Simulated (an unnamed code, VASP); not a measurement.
# Ti35Ni: VASP beside the unnamed code

Wanted: the spread between two codes on one cell, functional and k mesh. The structure shown is the end of the VASP relaxation below.

Main program and level: unnamed code; plane waves, with VASP 6.6.1 beside it; single point at PBEsol.

In doubt: too few empty bands were carried, so the values of those runs are not to be relied on.

## (1) The structure

The cell holds 36 atoms: 1 Ni and 35 Ti. Cell: a = 8.664 Å, b = 8.664 Å, c = 9.159 Å, α = 90.0°, β = 90.0°, γ = 120.0°. It derives from Ti. Nearest the centre at fractional (0.000, 0.000, 0.000): Ni1 at 0.00 Å, Ti23 at 2.78 Å, Ti24 at 2.78 Å, Ti36 at 2.78 Å, Ti35 at 2.78 Å, Ti19 at 2.78 Å, Ti20 at 2.78 Å, Ti3 at 2.85 Å.

## (2) VASP: relaxation, PBEsol

This run makes the geometry at which the two programs are then compared.

Lines of VASP's logs that name or quote its potential files are left out.

INCAR reads:

```
SYSTEM = Ti35Ni
PREC = Normal
ENCUT = 300
EDIFF = 1E-05
NELM = 120
ISMEAR = 1
SIGMA = 0.2
LREAL = Auto
ALGO = Fast
GGA = PS
NBANDS = 104
ISPIN = 2
MAGMOM = 0.6 0 0 0 0 0 0 0 0 0 0 0 0 0 0 0 0 0 0 0 0 0 0.6 0.6 0 0 0 0 0 0 0 0 0 0 0 0.6
LASPH = .TRUE.
LMAXMIX = 4
LORBIT = 11
LWAVE = .FALSE.
LCHARG = .TRUE.
KPAR = 4
NCORE = 2
IBRION = 2
NSW = 50
ISIF = 2
EDIFFG = -0.03
POTIM = 0.4
MAXMIX = 40
ISYM = 2
```

POSCAR reads:

```
Ti35Ni
1.0
    8.6637890982      0.0000000000      0.0000000000
   -4.3318945491      7.5030614523      0.0000000000
    0.0000000000      0.0000000000      9.1594245264
Ni Ti
1 35
Direct
    0.0000000000      0.0000000000      0.0000000000
    0.0000000000      0.0000000000      0.5000000000
    0.0000000000      0.3333333300      0.0000000000
    0.0000000000      0.3333333300      0.5000000000
    0.0000000000      0.6666666700      0.0000000000
    0.0000000000      0.6666666700      0.5000000000
    0.3333333300      0.0000000000      0.0000000000
    0.3333333300      0.0000000000      0.5000000000
    0.3333333300      0.3333333300      0.0000000000
    0.3333333300      0.3333333300      0.5000000000
    0.3333333300      0.6666666700      0.0000000000
    0.3333333300      0.6666666700      0.5000000000
    0.6666666700      0.0000000000      0.0000000000
    0.6666666700      0.0000000000      0.5000000000
    0.6666666700      0.3333333300      0.0000000000
    0.6666666700      0.3333333300      0.5000000000
    0.6666666700      0.6666666700      0.0000000000
    0.6666666700      0.6666666700      0.5000000000
    0.1111111100      0.2222222200      0.2500000000
    0.1111111100      0.2222222200      0.7500000000
    0.1111111100      0.5555555600      0.2500000000
    0.1111111100      0.5555555600      0.7500000000
    0.1111111100      0.8888888900      0.2500000000
    0.1111111100      0.8888888900      0.7500000000
    0.4444444400      0.2222222200      0.2500000000
    0.4444444400      0.2222222200      0.7500000000
    0.4444444400      0.5555555600      0.2500000000
    0.4444444400      0.5555555600      0.7500000000
    0.4444444400      0.8888888900      0.2500000000
    0.4444444400      0.8888888900      0.7500000000
    0.7777777800      0.2222222200      0.2500000000
    0.7777777800      0.2222222200      0.7500000000
    0.7777777800      0.5555555600      0.2500000000
    0.7777777800      0.5555555600      0.7500000000
    0.7777777800      0.8888888900      0.2500000000
    0.7777777800      0.8888888900      0.7500000000
```

KPOINTS reads:

```
Automatic mesh
0
Gamma
5 5 4
0 0 0
```

Potentials, in the order of the species: Ni and Ti (PBE family, release 64).

Launch:

```sh
> mpirun -np 8 vasp_std
```

Numbers of over 12 decimals in the logs are rounded to 6 here.

What it wrote:

```text
[banner, memory and clock lines left out]
running    8 mpi-ranks, on    1 nodes
[...]
|                                                                             |
|               ----> ADVICE to this user running VASP <----                  |
|                                                                             |
|     You enforced a specific xc type in the INCAR file but a different       |
|     [... a line on the potential file left out ...]
|     I HOPE YOU KNOW WHAT YOU ARE DOING!                                     |
|                                                                             |

 LDA part: xc-table for (Slater+PW92), standard interpolation
 POSCAR, INCAR and KPOINTS ok, starting setup
[...]
entering main loop
       N       E                     dE             d eps       ncg     rms          rms(c)
DAV:   1     0.456102062154E+03    0.45610E+03   -0.33274E+04 21216   0.816E+02
DAV:   2    -0.237779192964E+03   -0.69388E+03   -0.66552E+03 21216   0.225E+02
DAV:   3    -0.330396390528E+03   -0.92617E+02   -0.85965E+02 32296   0.737E+01
DAV:   4    -0.336897058612E+03   -0.65007E+01   -0.62707E+01 31728   0.214E+01
[...]
RMM:  32    -0.295958258665E+03   -0.11661E-04   -0.38603E-05 17939   0.154E-02    0.295E-02
RMM:  33    -0.295958257957E+03    0.70808E-06   -0.11064E-04 20906   0.274E-02    0.256E-02
RMM:  34    -0.295958253237E+03    0.47202E-05   -0.45920E-06 12465   0.102E-02
   1 F= -.29595825E+03 E0= -.29598483E+03  d E =-.295958E+03  mag=     0.0017
[... from here on, the cycles between the ionic steps are left out ...]
   2 F= -.29603055E+03 E0= -.29605721E+03  d E =-.722951E-01  mag=    -0.0009
   3 F= -.29611248E+03 E0= -.29613663E+03  d E =-.154224E+00  mag=    -0.0012
   4 F= -.29611285E+03 E0= -.29613726E+03  d E =-.154597E+00  mag=     0.0006
   5 F= -.29612045E+03 E0= -.29614466E+03  d E =-.759635E-02  mag=     0.0023
   6 F= -.29612379E+03 E0= -.29614772E+03  d E =-.109406E-01  mag=     0.0007
   7 F= -.29612484E+03 E0= -.29614872E+03  d E =-.105105E-02  mag=    -0.0004
 trial-energy change:   -0.001051  1 .order   -0.001042   -0.001502   -0.000582
 step:   3.1104(harm=  3.1104)  dis= 0.00496  next Energy=  -296.125017 (dE=-0.123E-02)
 reached required accuracy - stopping structural energy minimisation
```

From OUTCAR (step 2):

```text
  Total       -5.5730908     -5.5722895     -7.5659706      0.0004508      0.0000664      0.0000236
  in kB      -14.9965769    -14.9944207    -20.3591981      0.0012132      0.0001787      0.0000636
  external PRESSURE =     -16.7833986 kB  Pullay stress =       0.0000000 kB

 POSITION                                       TOTAL-FORCE (eV/Angst)
 -----------------------------------------------------------------------------------
      8.66378      0.00000      0.00000         0.000001      0.000006      0.000027
     -0.00000      0.00001      4.57971         0.000137      0.000093     -0.000032
      7.19494      2.44295      9.15942        -0.012051     -0.000496      0.000027
     -1.42501      2.50179      4.57971         0.002863      0.011273     -0.000022
      5.71313      5.00953      0.00001        -0.006415     -0.010253     -0.000051
     -2.87778      5.01807      4.57971         0.011321     -0.003090      0.000037
      2.85009      0.05057      9.15942         0.005578      0.010827     -0.000003
     -1.45276      7.48625      4.57971         0.008306     -0.007840      0.000032
      1.46883      2.44296      9.15942         0.012183     -0.000350      0.000131
      1.42500      2.50181      4.57972        -0.002639      0.011227     -0.000089
      0.00001      5.00204      9.15942         0.000145     -0.000179     -0.000128
      0.00001      5.00204      4.57971         0.000067     -0.000089      0.000121
      5.81370      0.05059      0.00001        -0.005537      0.010634     -0.000317
      1.45277      7.48626      4.57971        -0.008429     -0.007988      0.000284
[...]
-----------------------------------------------------------------------------------
    total drift:                               -0.000025     -0.000024     -0.000001

  FREE ENERGIE OF THE ION-ELECTRON SYSTEM (eV)
  ---------------------------------------------------
  free  energy   TOTEN  =      -296.1248420267 eV

  energy  without entropy=     -296.1964656797  energy(sigma->0) =     -296.14871658

 reached required accuracy - stopping structural energy minimisation

 magnetization (x)
# of ion       s       p       d       tot
------------------------------------------
    1        0.000  -0.000   0.000   0.000
    2        0.000   0.000   0.000   0.000
    3       -0.000  -0.000  -0.000  -0.000
    4        0.000  -0.000   0.000   0.000
    5       -0.000  -0.000  -0.000  -0.000
    6       -0.000  -0.000  -0.000  -0.000
    7       -0.000  -0.000  -0.000  -0.000
    8       -0.000  -0.000  -0.000  -0.000
    9       -0.000  -0.000  -0.000  -0.000
   10       -0.000  -0.000  -0.000  -0.000
   11       -0.000  -0.000  -0.000  -0.000
   12       -0.000  -0.000  -0.000  -0.000
   13       -0.000  -0.000  -0.000  -0.000
[...]
--------------------------------------------------
tot         -0.000  -0.000  -0.000  -0.000

[... 1 further part left out ...]
```

The moments of VASP's start collapse, so its state is non-magnetic. The PAW data sets were made with PBE, which is usual practice but a small mismatch for other functionals. The data set Ti keeps the semicore shell frozen, which is cheaper and a little less accurate.

(Continued in part 2 of 2.)

[Lines on the potential files, build, host, timing and source positions are cut from VASP's logs without a mark.]

[Logs are printed without paths, hosts, clocks, repeated set-up lines and the standing remarks that a program may print on its own settings, such as how far it seeks lower states.]

[Hosts, paths, dates, database ids (printed as entryN), source tags and the programs' standing remarks are cut or masked in the printed files.]

[The remark on too few empty bands rests on warnings of the unnamed-code runs; the VASP runs of these pairs gave none.]
